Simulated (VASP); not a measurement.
# Ti2Ga3 (P6/mmm) in VASP: single point with PBE

Aim: the single point of Ti2Ga3 with PBE.

Program: VASP 6.6.1. These are calculated values, not measurements. Logs are shortened: lines on timing, memory, paths and dates and some standing lists are left out, and cuts for length are marked.

## 1. The cell of the first run

Symmetry: P6/mmm, No. 191, hexagonal system. Conventional cell: a = 4.579 Å, b = 4.579 Å, c = 7.066 Å, α = 90.00°, β = 90.00°, γ = 120.00°. Ti (site symmetry 6mm) has 1 Ti at 1.92 Å as nearest neighbours. Ga (site symmetry 6/mmm) is surrounded by 2 Ti at 2.57 Å and 6 Ga at 2.64 Å. Ga (site symmetry -6m2) has 6 Ga at 2.64 Å as nearest neighbours.

The cell was built by a generator and needn't be a form met in nature.

## 2. Single point, PBE (random cell by space group and Wyckoff sites (P6/mmm, No. 191))

Input file INCAR:

```
SYSTEM = Ti2Ga3
ALGO = Normal
EDIFF = 1E-6
ENCUT = 520
GGA = PE
ISIF = 2
ISMEAR = 0
LASPH = .TRUE.
LCHARG = .TRUE.
LELF = .TRUE.
LREAL = .FALSE.
LVHAR = .TRUE.
LWAVE = .FALSE.
NBANDS = 40
NELM = 100
PREC = Accurate
SIGMA = 0.1
```

Input file KPOINTS:

```
k-points
0
G
  12 12 6
  0 0 0
```

Input file POSCAR:

```
Ti2Ga3
1.0
    4.5788581935      0.0000000000      0.0000000000
   -2.2894290968      3.9654075159      0.0000000000
    0.0000000000      0.0000000000      7.0661403149
Ti Ga
2 3
Direct
    0.0000000000      0.0000000000      0.3641221059
    0.0000000000      0.0000000000      0.6358778941
    0.0000000000      0.0000000000      0.0000000000
    0.3333333333      0.6666666667      0.0000000000
    0.6666666667      0.3333333333      0.0000000000
```

Potentials or basis: VASP PAW PBE potentials, release 64 (Ti_sv, Ga_d).

Command:

```
$ cat potpaw_PBE.64/Ti_sv/POTCAR potpaw_PBE.64/Ga_d/POTCAR > POTCAR
$ mpirun -np 1 vasp_std > vasp.out
```

OUTCAR:

```text
SYSTEM = Ti2Ga3
   EDIFF = 1E-6
   ENCUT = 520
   GGA = PE
   ISIF = 2
   ISMEAR = 0
   LASPH = .TRUE.
   LREAL = .FALSE.
   NELM = 100
   PREC = Accurate

 ion  position               nearest neighbor table
   1  0.000  0.000  0.364-   2 1.92   3 2.57
   2  0.000  0.000  0.636-   1 1.92   3 2.57
   3  0.000  0.000  0.000-   1 2.57   2 2.57   4 2.64   5 2.64   5 2.64   4 2.64   5 2.64   4 2.64

   4  0.333  0.667  0.000-   5 2.64   5 2.64   3 2.64   3 2.64   3 2.64   5 2.64
   5  0.667  0.333  0.000-   4 2.64   4 2.64   3 2.64   3 2.64   3 2.64   4 2.64

  LATTYP: Found a hexagonal cell.
 ALAT       =     4.5788581935
 C/A-ratio  =     1.5432101228

  Lattice vectors:

 A1 = (   4.5788581935,   0.0000000000,   0.0000000000)
 A2 = (  -2.2894290968,   3.9654075159,   0.0000000000)
 A3 = (   0.0000000000,   0.0000000000,   7.0661403149)

Analysis of symmetry for initial positions (statically):
=====================================================================
 Subroutine PRICEL returns:
 Original cell was already a primitive cell.

 Routine SETGRP: Setting up the symmetry group for a
 hexagonal supercell.

 Subroutine GETGRP returns: Found 24 space group operations
 (whereof 24 operations were pure point group operations)
 out of a pool of 24 trial point group operations.

The static configuration has the point symmetry D_6h.

Analysis of symmetry for dynamics (positions and initial velocities):
=====================================================================
 Subroutine PRICEL returns:
 Original cell was already a primitive cell.

 Routine SETGRP: Setting up the symmetry group for a
 hexagonal supercell.

 Subroutine GETGRP returns: Found 24 space group operations
 (whereof 24 operations were pure point group operations)
 out of a pool of 24 trial point group operations.

The dynamic configuration has the point symmetry D_6h.

 Subroutine INISYM returns: Found 24 space group operations
 (whereof 24 operations are pure point group operations),
 and found     1 'primitive' translations

----------------------------------------------------------------------------------------

                                     Primitive cell

  volume of cell :     128.3002

  direct lattice vectors                    reciprocal lattice vectors
     4.578858194  0.000000000  0.000000000     0.218395058  0.126090445  0.000000000
    -2.289429097  3.965407516  0.000000000     0.000000000  0.252180891  0.000000000
     0.000000000  0.000000000  7.066140315     0.000000000  0.000000000  0.141519975

  length of vectors
     4.578858194  4.578858194  7.066140315     0.252180891  0.252180891  0.141519975

  position of ions in fractional coordinates (direct lattice)
     0.000000000  0.000000000  0.364122106
     0.000000000  0.000000000  0.635877894
     0.000000000  0.000000000  0.000000000
     0.333333333  0.666666667  0.000000000
     0.666666667  0.333333333  0.000000000

  ion indices of the primitive-cell ions
   primitive index   ion index
                 1           1
                 2           2
                 3           3
                 4           4
                 5           5

----------------------------------------------------------------------------------------

 KPOINTS: k-points

Automatic generation of k-mesh.
 Grid dimensions read from file:
 generate k-points for:   12   12    6

 Generating k-lattice:

  Cartesian coordinates                     Fractional coordinates (reciprocal lattice)
     0.018199588  0.010507537  0.000000000     0.083333333  0.000000000  0.000000000
     0.000000000  0.021015074  0.000000000     0.000000000  0.083333333  0.000000000
     0.000000000  0.000000000  0.023586662     0.000000000  0.000000000  0.166666667

  Length of vectors
     0.021015074  0.021015074  0.023586662

  Shift w.r.t. Gamma in fractional coordinates (k-lattice)
     0.000000000  0.000000000  0.000000000

 Subroutine IBZKPT returns following result:
 ===========================================

 Found     76 irreducible k-points:

 Following reciprocal coordinates:
            Coordinates               Weight
  0.000000  0.000000  0.000000      1.000000
  0.083333  0.000000  0.000000      6.000000
  0.166667  0.000000  0.000000      6.000000
  0.250000  0.000000  0.000000      6.000000
  0.333333  0.000000  0.000000      6.000000
  0.416667  0.000000  0.000000      6.000000
[... 16 lines left out ...]
  0.250000  0.000000  0.166667     12.000000
  0.333333  0.000000  0.166667     12.000000
 [... further k-points ...]
   k-points           NKPTS =     76   k-points in BZ     NKDIM =     76   number of bands    NBANDS=     40
   number of dos      NEDOS =    301   number of ions     NIONS =      5
   total plane-waves  NPLWV =  69984
   dimension x,y,z NGX =    36 NGY =   36 NGZ =   54
   dimension x,y,z NGXF=    72 NGYF=   72 NGZF=  108
   ions per type =               2   3
   NGX,Y,Z   is equivalent  to a cutoff of  13.07, 13.07, 12.70 a.u.
   NGXF,Y,Z  is equivalent  to a cutoff of  26.14, 26.14, 25.41 a.u.
 SYSTEM =  Ti2Ga3
   PREC   = accura    normal or accurate (medium, high low for compatibility)
   ISTART =      0    job   : 0-new  1-cont  2-samecut
   ICHARG =      2    charge: 1-file 2-atom 10-const
   ISPIN  =      1    spin polarized calculation?
   LNONCOLLINEAR =      F non collinear calculations
   LSORBIT =      F    spin-orbit coupling
   LASPH  =      T    aspherical Exc in radial PAW
   ENCUT  =  520.0 eV  38.22 Ry    6.18 a.u.   8.51  8.51 13.14*2*pi/ulx,y,z
   NELM   =    100;   NELMIN=  2; NELMDL= -5     # of ELM steps
   EDIFF  = 0.1E-05   stopping-criterion for ELM
   LREAL  =      F    real-space projection
   EDIFFG = 0.1E-04   stopping-criterion for IOM
   NSW    =      0    number of steps for IOM
   IBRION =     -1    ionic relax: 0-MD 1-quasi-New 2-CG
   NFREE  =      0    steps in history (QN), initial steepest desc. (CG)
   ISIF   =      2    stress and relaxation
   ISYM   =      2    0-nonsym 1-usesym 2-fastsym
   POTIM  = 0.5000    time-step for ionic-motion
   TEBEG  =    0.0;   TEEND  =   0.0 temperature during run
   PSTRESS=    0.0 pullay stress
   NELECT =      63.0000    total number of electrons
   NUPDOWN=      -1.0000    fix difference up-down
   EMIN   =  10.00;   EMAX   =-10.00  energy-range for DOS
   EFERMI =   0.00;   METHOD = LEGACY
   ISMEAR =     0;   SIGMA  =   0.10  broadening in eV -4-tet -1-fermi 0-gaus
   EFERMI_NEDOS =   21; number of points for ismear=-14 and -15
   IALGO  =     38    algorithm
   IMIX   =      4    mixing-type and parameters
     AMIX     =   0.40;   BMIX     =  1.00
     AMIX_MAG =   1.60;   BMIX_MAG =  1.00
  volume/ion in A,a.u.               =      25.66       173.16
  Fermi-wavevector in a.u.,A,eV,Ry     =   1.291554  2.440683 22.696040  1.668112
  Thomas-Fermi vector in A             =   2.423317
   LORBIT       =      0    0 simple, 1 ext, 2 COOP (PROOUT), +10 PAW based schemes
   GGA     = PE    functional components
   LHFCALC =     F    Hartree Fock is set to
   AEXX    =    0.0000 exact exchange contribution
   IVDW    =     0    specifies the selected vdW correction
   LEPSILON=     F    determine dielectric tensor
   LRPA    =     F    only Hartree local field effects (RPA)
 non-spin polarized calculation
 Gauss-broadening in eV      SIGMA  =   0.10
  energy-cutoff  :      520.00
  volume of cell :      128.30
 maximum number of plane-waves:      3513
 NGX is ok and might be reduce to    36
   NGX = 17   NGY = 17   NGZ = 27

 number of electron      62.9999957 magnetization

 Free energy of the ion-electron system (eV)
  ---------------------------------------------------
  ext. energy  EPLUGINS =         0.00000000
  ---------------------------------------------------
  free energy    TOTEN  =       -19.37013381 eV

  energy without entropy =      -19.35295956  energy(sigma->0) =      -19.36154669

 E-fermi :   3.7494     XC(G=0):  -9.2176

 val. band max:        3.7278427799   @ k =   0.1667   0.0833   0.5000
 cond. band min:       3.7500028867   @ k =   0.3333   0.1667   0.0000
 fundamental gap:      0.0221601068
 Fermi energy:         3.7493797489

 k-point     1 :       0.0000    0.0000    0.0000
  band No.  band energies     occupation
      1     -53.3357      2.00000
      2     -52.2269      2.00000
      3     -30.6221      2.00000
      4     -29.5554      2.00000
      5     -29.5554      2.00000
      6     -28.9054      2.00000
[... 32 lines left out ...]
     39       5.5617      0.00000
     40       5.8228      0.00000

 k-point     2 :       0.0833    0.0000    0.0000
  band No.  band energies     occupation
      1     -53.3356      2.00000
      2     -52.2269      2.00000
      3     -30.6221      2.00000
      4     -29.5556      2.00000
      5     -29.5554      2.00000
      6     -28.9055      2.00000
[... 32 lines left out ...]
     39       5.6740      0.00000
     40       5.7676      0.00000

 k-point     3 :       0.1667    0.0000    0.0000
  band No.  band energies     occupation
      1     -53.3356      2.00000
      2     -52.2269      2.00000
      3     -30.6220      2.00000
      4     -29.5561      2.00000
      5     -29.5556      2.00000
      6     -28.9059      2.00000
[... 32 lines left out ...]
     39       5.6600      0.00000
     40       6.7492      0.00000

 k-point     4 :       0.2500    0.0000    0.0000
  band No.  band energies     occupation
      1     -53.3356      2.00000
      2     -52.2269      2.00000
      3     -30.6220      2.00000
      4     -29.5569      2.00000
      5     -29.5558      2.00000
      6     -28.9064      2.00000
[... 32 lines left out ...]
     39       6.6402      0.00000
     40       6.7304      0.00000
[... 772 lines left out ...]
     39       6.2483      0.00000
     40       6.5707      0.00000

 k-point    23 :       0.2500    0.0000    0.1667
  band No.  band energies     occupation
      1     -53.3356      2.00000
      2     -52.2269      2.00000
      3     -30.6216      2.00000
      4     -29.5569      2.00000
      5     -29.5558      2.00000
      6     -28.9063      2.00000
[... 32 lines left out ...]
     39       6.4577      0.00000
     40       7.0798      0.00000

 k-point    24 :       0.3333    0.0000    0.1667
  band No.  band energies     occupation
      1     -53.3356      2.00000
      2     -52.2269      2.00000
      3     -30.6215      2.00000
      4     -29.5577      2.00000
      5     -29.5560      2.00000
      6     -28.9068      2.00000
[... 32 lines left out ...]
     39       6.7190      0.00000
     40       7.1230      0.00000

 [... further k-points ...]

------------------------ aborting loop because EDIFF is reached ----------------------------------------

  FORCE on cell =-STRESS in cart. coord.  units (eV):
  Direction    XX          YY          ZZ          XY          YZ          ZX
  --------------------------------------------------------------------------------------
  -------------------------------------------------------------------------------------
  Total        0.0197083      0.0197083      1.6481643     -0.0000000      0.0000000      0.0000000
  in kB        0.2461123      0.2461123     20.5818214     -0.0000000      0.0000000      0.0000000
  external PRESSURE =       7.0246820 kB  Pullay stress =       0.0000000 kB

 VOLUME and BASIS-vectors are now :
 -----------------------------------------------------------------------------
  energy-cutoff  :      520.00
  volume of cell :      128.30
      direct lattice vectors                 reciprocal lattice vectors
     4.578858194  0.000000000  0.000000000     0.218395058  0.126090445  0.000000000
    -2.289429097  3.965407516  0.000000000     0.000000000  0.252180891  0.000000000
     0.000000000  0.000000000  7.066140315     0.000000000  0.000000000  0.141519975

 POSITION                                       TOTAL-FORCE (eV/Angst)
 -----------------------------------------------------------------------------------
      0.00000      0.00000      2.57294         0.000000      0.000000     -0.856900
      0.00000      0.00000      4.49320        -0.000000     -0.000000      0.856900
      0.00000      0.00000      0.00000         0.000000     -0.000000     -0.000000
     -0.00000      2.64361      0.00000        -0.000000     -0.000000      0.000000
      2.28943      1.32180      0.00000         0.000000      0.000000     -0.000000
 -----------------------------------------------------------------------------------
    total drift:                                0.000000      0.000000      0.000000

  FREE ENERGIE OF THE ION-ELECTRON SYSTEM (eV)
  ---------------------------------------------------
  free  energy   TOTEN  =       -19.3701338118 eV

  energy  without entropy=      -19.3529595603  energy(sigma->0) =      -19.36154669
```

Run time: 7 min. Hardware: 1 thread of Intel Xeon Platinum 8259CL at 2.50GHz (Skylake/Cascade Lake), shared host; peak memory 0.46 GiB.

What came out:

- Free energy: -19.3701 eV
- Pressure: 0.7 GPa
- Largest force: 0.857 eV/Å
- Band gap on the k mesh: none (metal or under the smearing width)

Forces in eV/Å, atoms in the order of the input:
```
Ti   0.000  0.000 -0.857
Ti   0.000  0.000  0.857
Ga   0.000  0.000  0.000
Ga   0.000  0.000  0.000
Ga   0.000  0.000  0.000
```

Stress tensor (GPa, compression positive):
```
0.02 0.00 0.00
0.00 0.02 0.00
0.00 0.00 2.06
```
